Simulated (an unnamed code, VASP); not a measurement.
# HC10 (zigzag C ribbon N=10 H edges): VASP beside the unnamed code

One calculation is typed for both programs; each brings its own data sets. How far apart do they land? Of the first pair: The structure shown is the start of the unnamed-code relaxation below; VASP solves that cell, so the two are compared at the walk's first step.

Main program and level: unnamed code; plane waves, with VASP 6.6.1 beside it; PBE.

## 1. Set-up

The cell holds 22 atoms: 2 H and 20 C. Cell: a = 29.020 Å, b = 7.000 Å, c = 2.460 Å, α = 90.0°, β = 90.0°, γ = 90.0°. Vacuum lies along a and b. The structure's axis is c.

## 2. The unnamed code: relaxation, PBE

The unnamed code runs on its default PAW (the set named soft_2) files.

The two programs are compared at the cell with which this relaxation starts, whose forces are those of its first step.

Input file input.yaml:

```yaml
crystal:
  lattice:
    - [29.02, 0.0, 0.0]
    - [0.0, 7.0, 0.0]
    - [0.0, 0.0, 2.4595121467]
  atoms:
    - { symbol: H, position: [0.120606478, 0.5, 0.0] }
    - { symbol: C, position: [0.157477602, 0.5, 0.0], spin: 0.5 }
    - { symbol: C, position: [0.255341144, 0.5, 0.0] }
    - { symbol: C, position: [0.304272915, 0.5, 0.0] }
    - { symbol: C, position: [0.402136458, 0.5, 0.0] }
    - { symbol: C, position: [0.451068229, 0.5, 0.0] }
    - { symbol: C, position: [0.548931771, 0.5, 0.0] }
    - { symbol: C, position: [0.597863542, 0.5, 0.0] }
    - { symbol: C, position: [0.695727085, 0.5, 0.0] }
    - { symbol: C, position: [0.744658856, 0.5, 0.0] }
    - { symbol: C, position: [0.842522398, 0.5, 0.0], spin: -0.5 }
    - { symbol: H, position: [0.879393522, 0.5, 0.0] }
    - { symbol: C, position: [0.181943487, 0.5, 0.5] }
    - { symbol: C, position: [0.230875258, 0.5, 0.5] }
    - { symbol: C, position: [0.328738801, 0.5, 0.5] }
    - { symbol: C, position: [0.377670572, 0.5, 0.5] }
    - { symbol: C, position: [0.475534114, 0.5, 0.5] }
    - { symbol: C, position: [0.524465886, 0.5, 0.5] }
    - { symbol: C, position: [0.622329428, 0.5, 0.5] }
    - { symbol: C, position: [0.671261199, 0.5, 0.5] }
    - { symbol: C, position: [0.769124742, 0.5, 0.5] }
    - { symbol: C, position: [0.818056513, 0.5, 0.5] }
magnetization:
  spin_polarized: true
kpoints:
  mp_grid: { grid: [1, 1, 33] }
scf:
  occupations: { method: fermi_dirac, width: 0.05 }
hamiltonian:
  xc: pbe
relax:
  cell: { fix: [a, b, alpha, beta, gamma] }
  max_steps: 60
```

The run is started by

```console
$ dft run input.yaml --threads 4 --pin off --max-ram 16384MiB --backend cpu --events-out ev --progress --plain --runs-dir out
```

Numbers of over 12 decimals in the logs are rounded to 6 here.

Log:

```text
Engine: dft, aarch64-unknown-linux-gnu
Pseudopotentials: kind: paw
Pseudopotential: H, paw, valence charge 1, recommended cutoff 420 eV (normal), H.paw
Pseudopotential: C, paw, valence charge 4, recommended cutoff 420 eV (normal), C.paw
Functional definition: PBE
  parameter kappa = 0.804
  parameter beta = 0.066725
  exchange = pbe_x(kappa = kappa, mu = beta*pi^2/3)
  correlation = pbe_c(beta = beta)
Crystal: 22 atoms, lattice volume = 499.625 Å³
Basis set: ecut = 420 eV, 9707 PW (Γ), exchange–correlation on 400×96×36 points (8 copies of the dense FFT grid, shifted against one another)
Bands: 64, of which v1, the nominal top of the filled ones, is band 41 counted from 1 (40 counted from 0)
Symmetry: 4 space group operations
Space group: Pmm2 (ITA 25), of the structure as read, at distance tolerance 7.9e-5 Å
Magnetic group: BNS 47.251 (UNI 349), of the structure as read, at distance tolerance 7.9e-5 Å
k-points: 17 of 33
Non-local potential: H, projectors of the file, l = 0: 2, l = 1: 1
Non-local potential: C, projectors of the file, l = 0: 2, l = 1: 2, l = 2: 1
PAW form: soft (Blöchl's): semilocal exchange-correlation on the pseudo side does not see the compensation charge
PAW one-centre angular grid: H, 110 points (default); XC on 64 Gauss nodes
PAW one-centre angular grid: C, 110 points (default); XC on 64 Gauss nodes
Initial density: superposition of atomic densities (neutral atoms: chi_scale 0, normalization atom)
Starting moments: Σ|m| = 1 μB on 2 of 22 sites
Starting magnetic order: antiferromagnet; an inversion exchanges its spin sublattices: spin-degenerate at every k-point
Initial wavefunctions: pseudopotential atomic-orbital guess
Functional: x = pbe(κ = 0.804, μ = 0.219515), c = pbe(β = 0.066725)
SCF iter   1: F=—  HF=-5062.661913 eV  |F-HF|=—  |Δ(HF+E_count)|=         —  Δρ=4.08e-2 (↑4.08e-2 ↓4.08e-2)  dr2=3.14e1  dr2_m=6.79e-2  M=0.000 μB ∫|m|=0.721 μB  β_m=0.30  ethr=3.10e-3  ⟨swp⟩=9.0  Hψ=12181  notcnv=0  defer=217
preconditioner: auto → Resta (q_TF=auto, 2.019 Å⁻¹)  ε∞=1.9  [insulator: Δε(μ)=0.295 eV  Ē_g=16.281 eV  σ=0.050 eV  W_gap=0.90  n_scr=70 (ndim 8)  ℏωp=15.0 eV  f_vac=0.520  D(μ)=0.49/eV (n_scr^D=2)  ε∞_Penn≈1.9  vacuum switching on, ρ_ref=1.9e-2 e/Å³]
spin=Collinear: Resta preconditioning applied to the charge; magnetization (m = ρ↑ − ρ↓) channel mixes plain (no charge-response kernel on spin).
SCF iter   2: F=—  HF=-5055.080430 eV  |F-HF|=—  |Δ(HF+E_count)|=    7.58e0  Δρ=2.66e-2 (↑2.66e-2 ↓2.66e-2)  dr2=1.30e1  dr2_m=3.63e-2  M=0.000 μB ∫|m|=0.748 μB  β_m=0.30  ethr=3.10e-3  ⟨swp⟩=2.4  Hψ=4210  notcnv=0  defer=540
SCF iter   3: F=—  HF=-5050.062024 eV  |F-HF|=—  |Δ(HF+E_count)|=    5.02e0  Δρ=5.32e-3 (↑5.31e-3 ↓5.32e-3)  dr2=2.57e-1  dr2_m=2.01e-2  M=0.000 μB ∫|m|=0.757 μB  β_m=0.30  ethr=3.10e-3  ⟨swp⟩=4.3  Hψ=3978  notcnv=0  defer=536
SCF iter   4: F=—  HF=-5050.042230 eV  |F-HF|=—  |Δ(HF+E_count)|=   1.98e-2  Δρ=2.50e-3 (↑2.50e-3 ↓2.46e-3)  dr2=5.52e-2  dr2_m=1.11e-2  M=0.000 μB ∫|m|=0.788 μB  β_m=1.00  ethr=3.13e-4  ⟨swp⟩=4.0  Hψ=3703  notcnv=0  defer=516
SCF iter   5: F=—  HF=-5050.058014 eV  |F-HF|=—  |Δ(HF+E_count)|=   1.58e-2  Δρ=1.06e-3 (↑1.05e-3 ↓1.06e-3)  dr2=1.64e-2  dr2_m=6.36e-4  M=0.000 μB ∫|m|=0.860 μB  β_m=0.30  ethr=6.73e-5  ⟨swp⟩=3.7  Hψ=3101  notcnv=0  defer=510
SCF iter   6: F=—  HF=-5050.060553 eV  |F-HF|=—  |Δ(HF+E_count)|=   2.54e-3  Δρ=6.46e-4 (↑6.46e-4 ↓6.11e-4)  dr2=4.34e-3  dr2_m=4.90e-4  M=-0.000 μB ∫|m|=0.877 μB  β_m=1.00  ethr=2.00e-5  ⟨swp⟩=1.5  Hψ=2092  notcnv=0  defer=510
SCF iter   7: F=—  HF=-5050.062510 eV  |F-HF|=—  |Δ(HF+E_count)|=   1.96e-3  Δρ=3.33e-4 (↑2.71e-4 ↓3.33e-4)  dr2=3.83e-3  dr2_m=1.16e-4  M=0.000 μB ∫|m|=0.919 μB  β_m=1.00  ethr=5.29e-6  ⟨swp⟩=2.4  Hψ=2999  notcnv=0  defer=510
SCF iter   8: F=—  HF=-5050.062770 eV  |F-HF|=—  |Δ(HF+E_count)|=   2.59e-4  Δρ=1.43e-4 (↑1.43e-4 ↓1.33e-4)  dr2=2.09e-4  dr2_m=3.98e-5  M=-0.000 μB ∫|m|=0.944 μB  β_m=1.00  ethr=4.67e-6  ⟨swp⟩=1.5  Hψ=2065  notcnv=0  defer=510
SCF iter   9: F=—  HF=-5050.062964 eV  |F-HF|=—  |Δ(HF+E_count)|=   1.95e-4  Δρ=7.56e-5 (↑7.56e-5 ↓7.45e-5)  dr2=3.45e-5  dr2_m=1.17e-5  M=0.000 μB ∫|m|=0.959 μB  β_m=1.00  ethr=2.55e-7  ⟨swp⟩=2.4  Hψ=3111  notcnv=0  defer=510
SCF iter  10: F=—  HF=-5050.062955 eV  |F-HF|=—  |Δ(HF+E_count)|=   9.52e-6  Δρ=3.81e-5 (↑3.79e-5 ↓3.81e-5)  dr2=6.64e-6  dr2_m=3.74e-6  M=0.000 μB ∫|m|=0.967 μB  β_m=0.30  ethr=4.21e-8  ⟨swp⟩=2.1  Hψ=3200  notcnv=0  defer=510
[...]
spin-set hold released at iteration 10 (site moments contracting): the magnetisation degrees of freedom join the quasi-Newton model from the next iteration; the mixer history was flushed
SCF iter  11: F=—  HF=-5050.062992 eV  |F-HF|=—  |Δ(HF+E_count)|=   3.73e-5  Δρ=3.13e-5 (↑3.13e-5 ↓3.06e-5)  dr2=3.10e-6  dr2_m=2.99e-6  M=0.000 μB ∫|m|=0.969 μB  β_m=0.65  ethr=8.10e-9  ⟨swp⟩=2.8  Hψ=3218  notcnv=0  defer=510
[...]
SCF iter   6: F=—  HF=-5050.126753 eV  |F-HF|=—  |Δ(HF+E_count)|=   6.24e-9  Δρ=5.82e-7 (↑5.82e-7 ↓4.80e-7)  dr2=5.08e-8  dr2_m=1.02e-10  M=0.000 μB ∫|m|=0.958 μB  β_m=0.39  ethr=7.87e-12  ⟨swp⟩=4.0  Hψ=5890  notcnv=0  recentre
[...]
SCF iter   5: F=—  HF=-5050.126670 eV  |F-HF|=—  |Δ(HF+E_count)|=  3.72e-10  Δρ=9.45e-8 (↑9.45e-8 ↓9.39e-8)  dr2=2.83e-10  dr2_m=9.40e-12  M=-0.000 μB ∫|m|=0.958 μB  β_m=0.36  ethr=1.00e-12  ⟨swp⟩=3.7  Hψ=5484  notcnv=0
SCF iter   6: F=-5050.126670 eV  HF=-5050.126670 eV  |F-HF|=5.46e-12  |Δ(HF+E_count)|=  1.09e-11  Δρ=3.70e-8 (↑3.47e-8 ↓3.70e-8)  dr2=5.15e-12  dr2_m=4.60e-12  M=-0.000 μB ∫|m|=0.958 μB  ethr=1.00e-12  ⟨swp⟩=3.0  Hψ=5935  notcnv=0
SCF 7 converged in 6 iterations: F = -5050.126670 eV  dr2 = 5.15e-12
relax step   7: F+E_penalty+E_count = -5050.12666973 eV  Δ(F+E_penalty+E_count) = +8.363e-5 eV  max|allowed force component| = 1.069e-3 eV/Å  Δτ_max = 0.0000 Å  P = +0.044 GPa  Ω = 500.679 Å³  fix = [a, b, alpha, beta, gamma]  reactions: a +0.001, b +0.133 GPa  stress off target by 1.25e-3 GPa on what of the cell is left free  SCF on the basis re-selected at this cell (its energy is not comparable with the rows above)  (6 SCF iters)
basis re-selected at this cell: Δ(F+E_penalty+E_count) = +8.363e-5 eV, ΔP = -0.000 GPa vs the last step (what re-selecting the basis moved, of the pressure what is left beyond the Pulay correction that the steps carried, after the strain that the cell walked since its last selection, with what the two solves' SCF thresholds leave and, on support functions, any second-order correction that the steps lacked; it is no m [...]
SCF converged after 6 iterations
Magnetization: -0.0000 μB (41.0000 up, 41.0000 down)
Absolute magnetization: 0.9579 μB (∫|ρ↑−ρ↓|, with the PAW one-centre terms)
Spin contamination: 0.2844 ħ² per cell (⟨S²⟩ above its minimum at these occupations)
Per-site moments (μB) at R_I (Å): [(-0.00215746, 0.450504), (0.055844, 0.450504), (-0.011725, 0.586090), (0.012465, 0.586715), (-0.00454295, 0.586883), (0.00454507, 0.586935), (-0.00454508, 0.586935), (0.00454295, 0.586883), (-0.012465, 0.586715), (0.011725, 0.586090), (-0.055844, 0.450504), (0.00215746, 0.450504), (-0.023198, 0.580924), (0.031166, 0.586090), (-0.00658837, 0.586715), (0.00664302, 0.586883), (-0.00399085, 0.586935), (0.00399085, 0.586935), (-0.00664303, 0.586883), (0.00658837, 0.586715), (-0.031166, 0.586090), (0.023198, 0.580924)]
Free energy (F): -5050.126670 eV
Harris-Foulkes:  -5050.126670 eV  (|F-HF|=5.46e-12)
Internal energy: -5050.123887 eV  (E = F + TS)
E sigma→0 (E₀):  -5050.125278 eV
Entropy (-TS):   -0.002783 eV (-0.127 meV/atom)
Fermi energy:    -0.077334 eV
--- Per-component energies (eV) ---
  E_band       = -743.468481
  E_kinetic    = 1842.149973
  E_local      = -19358.221760  (includes V_loc(G=0)·N_el)
  E_nonlocal   = 549.342004
  E_hartree    = 8785.046753
  E_xc         = -976.485956
  E_vxc        = -1209.537654  (∫ρ·V_xc dr)
  E_paw        = -1987.863435  (= ΣΔE_a)
  E_vpaw       = -137.291882  (= ΣTr[D̂ρ^β])
  E_aug_tail   = -0.002600  (compensation charges beyond the density's cutoff)
  E_ewald      = 6095.911135
  E_smearing   = -0.002783  (= −TS)
  E_closure    = 0.000000  (closes the sum)
  Σ components = -5050.126670   (vs F -5050.126670, Δ=0.00e0)
--- Forces (eV/Å), atoms counted from 1 ---
  atom   1  H      0.00057437     0.00000000    -0.00000000
  atom   2  C     -0.00081913    -0.00000000     0.00000000
  atom   3  C     -0.00106446    -0.00000000     0.00000000
  atom   4  C      0.00096308     0.00000000    -0.00000000
  atom   5  C     -0.00068967     0.00000000     0.00000000
  atom   6  C      0.00064378     0.00000000    -0.00000000
  atom   7  C     -0.00064092    -0.00000000     0.00000000
  atom   8  C      0.00069227    -0.00000000    -0.00000000
  atom   9  C     -0.00096142    -0.00000000     0.00000000
  atom  10  C      0.00106899     0.00000000    -0.00000000
  atom  11  C      0.00081964     0.00000000    -0.00000000
  atom  12  H     -0.00059614     0.00000000     0.00000000
  atom  13  C      0.00005776    -0.00000000    -0.00000000
  atom  14  C      0.00078282    -0.00000000    -0.00000000
  atom  15  C     -0.00091977    -0.00000000     0.00000000
  atom  16  C      0.00077559     0.00000000    -0.00000000
  atom  17  C     -0.00060594    -0.00000000     0.00000000
  atom  18  C      0.00060911     0.00000000    -0.00000000
  atom  19  C     -0.00077487    -0.00000000     0.00000000
  atom  20  C      0.00092381    -0.00000000    -0.00000000
  atom  21  C     -0.00078175    -0.00000000     0.00000000
  atom  22  C     -0.00005682     0.00000000     0.00000000
  max |Σ_I F_I| component: 3.16e-7 eV/Å
--- Stress (GPa, compression-positive) ---
        0.001485       0.000000      -0.000000
        0.000000       0.133082      -0.000000
       -0.000000      -0.000000      -0.001250
  P = ⅓ Tr σ = 0.0444 GPa (0.444 kbar)
--- Relaxed structure (5 steps of the walk, 5 accepted, 2 SCFs on fresh bases) ---
  F+E_penalty+E_count = -5050.12666973 eV   max|allowed force component| = 1.069e-3 eV/Å   (the final SCF, on the basis selected at the relaxed cell)
  cell:  # Å, volume = 500.6788 Å³
    - [29.02, 0, 0]
    - [0, 7.0, 0]
    - [0, 0, 2.464698]
  atoms:
    - { symbol: H, position: [0.119185, 0.5, 0] }
    - { symbol: C, position: [0.156818, 0.5, 0.0] }
    - { symbol: C, position: [0.254363, 0.5, 0.0] }
    - { symbol: C, position: [0.303629, 0.5, 0.0] }
    - { symbol: C, position: [0.401777, 0.5, 0] }
    - { symbol: C, position: [0.450922, 0.5, 0] }
    - { symbol: C, position: [0.549078, 0.5, 0.0] }
    - { symbol: C, position: [0.598223, 0.5, 0] }
    - { symbol: C, position: [0.696371, 0.5, 0.0] }
    - { symbol: C, position: [0.745637, 0.5, 0.0] }
    - { symbol: C, position: [0.843182, 0.5, 0] }
    - { symbol: H, position: [0.880815, 0.5, 0] }
    - { symbol: C, position: [0.180307, 0.5, 0.5] }
    - { symbol: C, position: [0.229995, 0.5, 0.5] }
    - { symbol: C, position: [0.328102, 0.5, 0.5] }
    - { symbol: C, position: [0.377276, 0.5, 0.5] }
    - { symbol: C, position: [0.475431, 0.5, 0.5] }
    - { symbol: C, position: [0.524569, 0.5, 0.5] }
    - { symbol: C, position: [0.622724, 0.5, 0.5] }
    - { symbol: C, position: [0.671898, 0.5, 0.5] }
    - { symbol: C, position: [0.770005, 0.5, 0.5] }
    - { symbol: C, position: [0.819693, 0.5, 0.5] }
```

Run time: 7.2 min. Hardware: 4 threads of Arm Neoverse N1, shared host; peak memory 1.6 GiB.

Reading the cycles: dr2 is the Hartree energy of the density residual (eV), the measure of convergence; HF is the Harris–Foulkes estimate of the energy, which meets the free energy F at convergence.

(Continued in part 2 of 3.)

[Lines on the potential files, build, host, timing and source positions are cut from VASP's logs without a mark.]

[Logs are printed without paths, hosts, clocks, repeated set-up lines and the standing remarks that a program may print on its own settings, such as how far it seeks lower states.]

[Hosts, paths, dates, database ids (printed as entryN), source tags and the programs' standing remarks are cut or masked in the printed files.]

[VASP runs that did not converge can be left out without a line of their own.]
